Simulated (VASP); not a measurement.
# InB3 (R-3) in VASP: notebook

The runs below take InB3 through single point, with PBE.

Program: VASP 6.6.1. These are calculated values, not measurements. Logs are shortened: lines on timing, memory, paths and dates and some standing lists are left out, and cuts for length are marked.

## 1. The crystal as given

Symmetry: R-3, No. 148, trigonal system. The conventional cell has a = 4.884 Å, b = 4.884 Å, c = 13.601 Å, α = 90.00°, β = 90.00°, γ = 120.00°. In (site symmetry 3) is surrounded by 6 B at 1.97 Å. B (site symmetry 1) has 2 In at 1.97 Å as nearest neighbours.

The cell was built by a generator and needn't be a form met in nature.

## 2. Single point, PBE

The input, INCAR:

```
SYSTEM = InB3
PREC     = Accurate       ! precision mode
ENCUT    = 520            ! plane-wave cutoff, eV
EDIFF    = 1E-6           ! SCF threshold, eV
ISMEAR   = 0              ! smearing method
SIGMA    = 0.1            ! smearing width, eV
LREAL    = .FALSE.        ! projectors in reciprocal space
LASPH    = .TRUE.         ! aspherical terms in the spheres
NELM     = 60             ! most SCF steps
ALGO     = Normal         ! electronic algorithm
ISIF     = 2              ! what is computed and relaxed
LWAVE    = .FALSE.        ! write WAVECAR
LCHARG   = .FALSE.        ! write CHGCAR
GGA      = PE             ! functional
NBANDS   = 32             ! bands
```

The input, KPOINTS:

```
Automatic mesh
0
G
  6 6 6
  0 0 0
```

The input, POSCAR:

```
InB3
1.0
    2.4418021509      1.4097751291      4.5337599053
   -2.4418021509      1.4097751291      4.5337599053
    0.0000000000     -2.8195502583      4.5337599053
In B
2 6
Direct
    0.3333000000      0.3333000000      0.3333000000
    0.6667000000      0.6667000000      0.6667000000
    0.0820000000      0.4153000000      0.7487000000
    0.7487000000      0.0820000000      0.4153000000
    0.4153000000      0.7487000000      0.0820000000
    0.9180000000      0.5847000000      0.2513000000
    0.2513000000      0.9180000000      0.5847000000
    0.5847000000      0.2513000000      0.9180000000
```

Potentials or basis: VASP PAW PBE potentials, release 64 (In_d, B).

The run is started by

```
> cat potpaw_PBE.64/In_d/POTCAR potpaw_PBE.64/B/POTCAR > POTCAR
> mpirun -np 1 vasp_std > vasp.out
```

OUTCAR:

```text
SYSTEM = InB3
   PREC = Accurate
   ENCUT = 520
   EDIFF = 1E-6
   ISMEAR = 0
   LREAL = .FALSE.
   LASPH = .TRUE.
   NELM = 60
   ISIF = 2
   GGA = PE

 ion  position               nearest neighbor table
   1  0.333  0.333  0.333-   7 1.97   6 1.97   8 1.97   5 1.97   4 1.97   3 1.97   2 2.82   2 2.82
                             2 2.82
   2  0.667  0.667  0.667-   4 1.97   3 1.97   5 1.97   8 1.97   7 1.97   6 1.97   1 2.82   1 2.82
                             1 2.82
   3  0.082  0.415  0.749-   2 1.97   1 1.97
   4  0.749  0.082  0.415-   2 1.97   1 1.97
   5  0.415  0.749  0.082-   2 1.97   1 1.97
   6  0.918  0.585  0.251-   1 1.97   2 1.97
   7  0.251  0.918  0.585-   1 1.97   2 1.97
   8  0.585  0.251  0.918-   1 1.97   2 1.97

  LATTYP: Found a trigonal (rhomboedric) cell.
 ALAT       =     5.3389926520
 COS(alpha) =     0.5816572054

  Lattice vectors:

 A1 = (   2.4418021509,   1.4097751291,   4.5337599053)
 A2 = (  -2.4418021509,   1.4097751291,   4.5337599053)
 A3 = (   0.0000000000,  -2.8195502583,   4.5337599053)

Analysis of symmetry for initial positions (statically):
=====================================================================
 Subroutine PRICEL returns:
 Original cell was already a primitive cell.

 Routine SETGRP: Setting up the symmetry group for a
 trigonal (rhombohedral) supercell.

 Subroutine GETGRP returns: Found  6 space group operations
 (whereof  6 operations were pure point group operations)
 out of a pool of 12 trial point group operations.

The static configuration has the point symmetry S_6 .

Analysis of symmetry for dynamics (positions and initial velocities):
=====================================================================
 Subroutine PRICEL returns:
 Original cell was already a primitive cell.

 Routine SETGRP: Setting up the symmetry group for a
 trigonal (rhombohedral) supercell.

 Subroutine GETGRP returns: Found  6 space group operations
 (whereof  6 operations were pure point group operations)
 out of a pool of 12 trial point group operations.

The dynamic configuration has the point symmetry S_6 .

 Subroutine INISYM returns: Found  6 space group operations
 (whereof  6 operations are pure point group operations),
 and found     1 'primitive' translations

----------------------------------------------------------------------------------------

                                     Primitive cell

  volume of cell :      93.6419

  direct lattice vectors                    reciprocal lattice vectors
     2.441802151  1.409775129  4.533759905     0.204766795  0.118222164  0.073522494
    -2.441802151  1.409775129  4.533759905    -0.204766795  0.118222164  0.073522494
     0.000000000 -2.819550258  4.533759905     0.000000000 -0.236444328  0.073522494

  length of vectors
     5.338992652  5.338992652  5.338992652     0.247611545  0.247611545  0.247611545

  position of ions in fractional coordinates (direct lattice)
     0.333300000  0.333300000  0.333300000
     0.666700000  0.666700000  0.666700000
     0.082000000  0.415300000  0.748700000
     0.748700000  0.082000000  0.415300000
     0.415300000  0.748700000  0.082000000
     0.918000000  0.584700000  0.251300000
     0.251300000  0.918000000  0.584700000
     0.584700000  0.251300000  0.918000000

  ion indices of the primitive-cell ions
   primitive index   ion index
                 1           1
                 2           2
                 3           3
                 4           4
                 5           5
                 6           6
                 7           7
                 8           8

----------------------------------------------------------------------------------------

 KPOINTS: Automatic mesh

Automatic generation of k-mesh.
 Grid dimensions read from file:
 generate k-points for:    6    6    6

 Generating k-lattice:

  Cartesian coordinates                     Fractional coordinates (reciprocal lattice)
     0.034127799  0.019703694  0.012253749     0.166666667  0.000000000  0.000000000
    -0.034127799  0.019703694  0.012253749     0.000000000  0.166666667  0.000000000
     0.000000000 -0.039407388  0.012253749    -0.000000000 -0.000000000  0.166666667

  Length of vectors
     0.041268591  0.041268591  0.041268591

  Shift w.r.t. Gamma in fractional coordinates (k-lattice)
     0.000000000  0.000000000  0.000000000

 Subroutine IBZKPT returns following result:
 ===========================================

 Found     40 irreducible k-points:

 Following reciprocal coordinates:
            Coordinates               Weight
  0.000000  0.000000  0.000000      1.000000
  0.166667 -0.000000 -0.000000      6.000000
  0.333333 -0.000000 -0.000000      6.000000
  0.500000 -0.000000  0.000000      3.000000
  0.166667  0.166667 -0.000000      6.000000
  0.333333  0.166667  0.000000      6.000000
[... 16 lines left out ...]
  0.333333  0.333333  0.166667      6.000000
  0.500000  0.333333  0.166667      6.000000
 [... further k-points ...]
   k-points           NKPTS =     40   k-points in BZ     NKDIM =     40   number of bands    NBANDS=     32
   number of dos      NEDOS =    301   number of ions     NIONS =      8
   total plane-waves  NPLWV =  64000
   dimension x,y,z NGX =    40 NGY =   40 NGZ =   40
   dimension x,y,z NGXF=    80 NGYF=   80 NGZF=   80
   ions per type =               2   6
   NGX,Y,Z   is equivalent  to a cutoff of  12.46, 12.46, 12.46 a.u.
   NGXF,Y,Z  is equivalent  to a cutoff of  24.91, 24.91, 24.91 a.u.
 SYSTEM =  InB3
   PREC   = accura    normal or accurate (medium, high low for compatibility)
   ISTART =      0    job   : 0-new  1-cont  2-samecut
   ICHARG =      2    charge: 1-file 2-atom 10-const
   ISPIN  =      1    spin polarized calculation?
   LNONCOLLINEAR =      F non collinear calculations
   LSORBIT =      F    spin-orbit coupling
   LASPH  =      T    aspherical Exc in radial PAW
   ENCUT  =  520.0 eV  38.22 Ry    6.18 a.u.   9.93  9.93  9.93*2*pi/ulx,y,z
   NELM   =     60;   NELMIN=  2; NELMDL= -5     # of ELM steps
   EDIFF  = 0.1E-05   stopping-criterion for ELM
   LREAL  =      F    real-space projection
   EDIFFG = 0.1E-04   stopping-criterion for IOM
   NSW    =      0    number of steps for IOM
   IBRION =     -1    ionic relax: 0-MD 1-quasi-New 2-CG
   NFREE  =      0    steps in history (QN), initial steepest desc. (CG)
   ISIF   =      2    stress and relaxation
   ISYM   =      2    0-nonsym 1-usesym 2-fastsym
   POTIM  = 0.5000    time-step for ionic-motion
   TEBEG  =    0.0;   TEEND  =   0.0 temperature during run
   PSTRESS=    0.0 pullay stress
   NELECT =      44.0000    total number of electrons
   NUPDOWN=      -1.0000    fix difference up-down
   EMIN   =  10.00;   EMAX   =-10.00  energy-range for DOS
   EFERMI =   0.00;   METHOD = LEGACY
   ISMEAR =     0;   SIGMA  =   0.10  broadening in eV -4-tet -1-fermi 0-gaus
   EFERMI_NEDOS =   21; number of points for ismear=-14 and -15
   IALGO  =     38    algorithm
   IMIX   =      4    mixing-type and parameters
     AMIX     =   0.40;   BMIX     =  1.00
     AMIX_MAG =   1.60;   BMIX_MAG =  1.00
  volume/ion in A,a.u.               =      11.71        78.99
  Fermi-wavevector in a.u.,A,eV,Ry     =   1.272728  2.405108 22.039224  1.619837
  Thomas-Fermi vector in A             =   2.405591
   LORBIT       =      0    0 simple, 1 ext, 2 COOP (PROOUT), +10 PAW based schemes
   GGA     = PE    functional components
   LHFCALC =     F    Hartree Fock is set to
   AEXX    =    0.0000 exact exchange contribution
   IVDW    =     0    specifies the selected vdW correction
   LEPSILON=     F    determine dielectric tensor
   LRPA    =     F    only Hartree local field effects (RPA)
 non-spin polarized calculation
 Gauss-broadening in eV      SIGMA  =   0.10
  energy-cutoff  :      520.00
  volume of cell :       93.64
 maximum number of plane-waves:      2534
   NGX = 19   NGY = 19   NGZ = 19

 number of electron      43.9999999 magnetization

 Free energy of the ion-electron system (eV)
  ---------------------------------------------------
  ext. energy  EPLUGINS =         0.00000000
  ---------------------------------------------------
  free energy    TOTEN  =       -14.57246842 eV

  energy without entropy =      -14.54376451  energy(sigma->0) =      -14.55811647

 E-fermi :   7.0532     XC(G=0): -11.1785

 val. band max:        7.0508903912   @ k =   0.5000   0.3333   0.1667
 cond. band min:       7.0589352362   @ k =   0.3333  -0.0000  -0.1667
 fundamental gap:      0.0080448450
 Fermi energy:         7.0531946129

 k-point     1 :       0.0000    0.0000    0.0000
  band No.  band energies     occupation
      1      -9.7770      2.00000
      2      -9.7770      2.00000
      3      -9.5796      2.00000
      4      -9.5796      2.00000
      5      -9.2163      2.00000
      6      -8.8142      2.00000
[... 24 lines left out ...]
     31      11.7669      0.00000
     32      11.8717      0.00000

 k-point     2 :       0.1667   -0.0000   -0.0000
  band No.  band energies     occupation
      1      -9.8862      2.00000
      2      -9.8446      2.00000
      3      -9.5066      2.00000
      4      -9.4915      2.00000
      5      -9.1837      2.00000
      6      -8.8944      2.00000
[... 24 lines left out ...]
     31      11.5825      0.00000
     32      11.9367      0.00000

 k-point     3 :       0.3333   -0.0000   -0.0000
  band No.  band energies     occupation
      1     -10.0128      2.00000
      2      -9.9308      2.00000
      3      -9.4032      2.00000
      4      -9.3906      2.00000
      5      -9.1658      2.00000
      6      -9.0010      2.00000
[... 24 lines left out ...]
     31      11.5278      0.00000
     32      11.6096      0.00000

 k-point     4 :       0.5000   -0.0000    0.0000
  band No.  band energies     occupation
      1     -10.0612      2.00000
      2      -9.9644      2.00000
      3      -9.3677      2.00000
      4      -9.3224      2.00000
      5      -9.1820      2.00000
      6      -9.0669      2.00000
[... 24 lines left out ...]
     31      11.2531      0.00000
     32      11.2667      0.00000

 k-point     5 :       0.1667    0.1667   -0.0000
  band No.  band energies     occupation
      1      -9.8827      2.00000
      2      -9.8473      2.00000
      3      -9.5048      2.00000
      4      -9.4929      2.00000
      5      -9.1828      2.00000
      6      -8.8973      2.00000
[... 584 lines left out ...]
     31      11.2670      0.00000
     32      11.3976      0.00000

 k-point    22 :      -0.1667    0.1667    0.1667
  band No.  band energies     occupation
      1     -10.0100      2.00000
      2      -9.9336      2.00000
      3      -9.4040      2.00000
      4      -9.3915      2.00000
      5      -9.1623      2.00000
      6      -9.0031      2.00000
[... 24 lines left out ...]
     31      11.4290      0.00000
     32      11.8603      0.00000

 k-point    23 :       0.3333    0.3333    0.1667
  band No.  band energies     occupation
      1      -9.8789      2.00000
      2      -9.8459      2.00000
      3      -9.5028      2.00000
      4      -9.4923      2.00000
      5      -9.1813      2.00000
      6      -8.8982      2.00000
[... 24 lines left out ...]
     31      11.3094      0.00000
     32      11.6586      0.00000

 k-point    24 :       0.5000    0.3333    0.1667
  band No.  band energies     occupation
      1     -10.0160      2.00000
      2      -9.8525      2.00000
      3      -9.5265      2.00000
      4      -9.3337      2.00000
      5      -9.1638      2.00000
      6      -8.9497      2.00000
[... 24 lines left out ...]
     31      10.7563      0.00000
     32      10.9693      0.00000

 [... further k-points ...]

------------------------ aborting loop because EDIFF is reached ----------------------------------------

  FORCE on cell =-STRESS in cart. coord.  units (eV):
  Direction    XX          YY          ZZ          XY          YZ          ZX
  --------------------------------------------------------------------------------------
  -------------------------------------------------------------------------------------
  Total       42.0499379     42.0499379     23.3210143     -0.0000001     -0.0000000      0.0000000
  in kB      719.4586795    719.4586795    399.0138154     -0.0000015     -0.0000000      0.0000000
  external PRESSURE =     612.6437248 kB  Pullay stress =       0.0000000 kB

 VOLUME and BASIS-vectors are now :
 -----------------------------------------------------------------------------
  energy-cutoff  :      520.00
  volume of cell :       93.64
      direct lattice vectors                 reciprocal lattice vectors
     2.441802151  1.409775129  4.533759905     0.204766795  0.118222164  0.073522494
    -2.441802151  1.409775129  4.533759905    -0.204766795  0.118222164  0.073522494
     0.000000000 -2.819550258  4.533759905     0.000000000 -0.236444328  0.073522494

 POSITION                                       TOTAL-FORCE (eV/Angst)
 -----------------------------------------------------------------------------------
      0.00000     -0.00000      4.53331         0.000000      0.000000     -0.337314
      0.00000     -0.00000      9.06797         0.000000     -0.000000      0.337314
     -0.81385     -1.40992      5.64906         2.452270     -4.224485      6.515029
      1.62795      0.00014      5.64906         2.432376      4.235971      6.515029
     -0.81410      1.40978      5.64906        -4.884646     -0.011486      6.515029
      0.81385      1.40992      7.95221        -2.452270      4.224485     -6.515029
     -1.62795     -0.00014      7.95221        -2.432376     -4.235971     -6.515029
      0.81410     -1.40978      7.95221         4.884646      0.011486     -6.515029
 -----------------------------------------------------------------------------------
    total drift:                               -0.000000     -0.000000      0.000000

  FREE ENERGIE OF THE ION-ELECTRON SYSTEM (eV)
  ---------------------------------------------------
  free  energy   TOTEN  =       -14.5724684203 eV

  energy  without entropy=      -14.5437645112  energy(sigma->0) =      -14.55811647
```

It took 2 min on 1 thread of Intel Xeon Platinum 8375C at 2.90GHz (Ice Lake), shared host; peak memory 0.28 GiB.

What came out:

```yaml
Free_energy: -14.5725 eV
Pressure: 61.3 GPa
Largest_force: 8.143 eV/Å
Band_gap_on_the_k_mesh: none (metal or under the smearing width)
```

Forces in eV/Å, atoms in the order of the input:
```
In   0.000  0.000 -0.337
In   0.000  0.000  0.337
B    2.452 -4.224  6.515
B    2.432  4.236  6.515
B   -4.885 -0.011  6.515
B   -2.452  4.224 -6.515
B   -2.432 -4.236 -6.515
B    4.885  0.011 -6.515
```

Stress tensor (GPa, compression positive):
```
71.95  0.00  0.00
 0.00 71.95  0.00
 0.00  0.00 39.90
```

Levels at points of the mesh, in eV from the Fermi level:
```
           k point  band 20  band 21  band 22  band 23  band 24  band 25
(0.00, 0.00, 0.00)    -1.84    -1.47    -1.47    -1.37    -1.37    -0.41
(0.50, 0.00, 0.00)    -1.12    -0.90    -0.17    -0.01     0.76     2.16
(0.50, 0.50, 0.00)    -0.36    -0.29    -0.11     0.42     0.64     1.55
(0.50, 0.50, 0.50)    -0.70    -0.51    -0.51    -0.18    -0.18     1.35
```

Caveat: the pressure on the cell as given is tens of GPa; forces of over 1 eV/Å show positions far from the minimum, so gaps and moduli don't describe the material at rest.

[end of part 1 of 2]
